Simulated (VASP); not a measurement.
Data:

```
CELL_PARAMETERS angstrom
      3.16752     0.00000     0.00000
     -1.58376     2.74315     0.00000
      0.00000     0.00000     3.55239
ATOMIC_POSITIONS crystal
  Zr 0.99421 0.99145 0.00751
  B  0.33271 0.66527 0.50264
  B  0.67309 0.34327 0.48985
```

All values below come from PBE GGA, VASP's PBE PAW potentials (set 64) (plane waves; VASP 6.6.1). Settings: 400 eV cut-off, 10×10×8 Γ-centred mesh, Fermi-Dirac smearing of 0.10 eV, potentials Zr_sv B.

At this cut-off the stress carries a Pulay error, which pulls relaxed volumes low.

**Question.** Which forces act on the atoms, in eV/Å?

**Answer.** 
```tsv
atom	Fx	Fy	Fz
Zr1	0.091	0.464	-0.555
B2	0.009	0.129	0.004
B3	-0.099	-0.594	0.550
```

**Question.** Give the stress tensor in GPa (positive for a compressed cell).

**Answer.** 
```
 0.37  -0.02  -0.07
-0.02   1.17  -0.39
-0.07  -0.39  -0.26
```
The pressure is its mean diagonal, 0.43 GPa.

The structure comes from a computed database's ZrB2 entry; how it stands against other phases isn't given here. The cell was not relaxed at this level, atoms are displaced from their ideal sites.
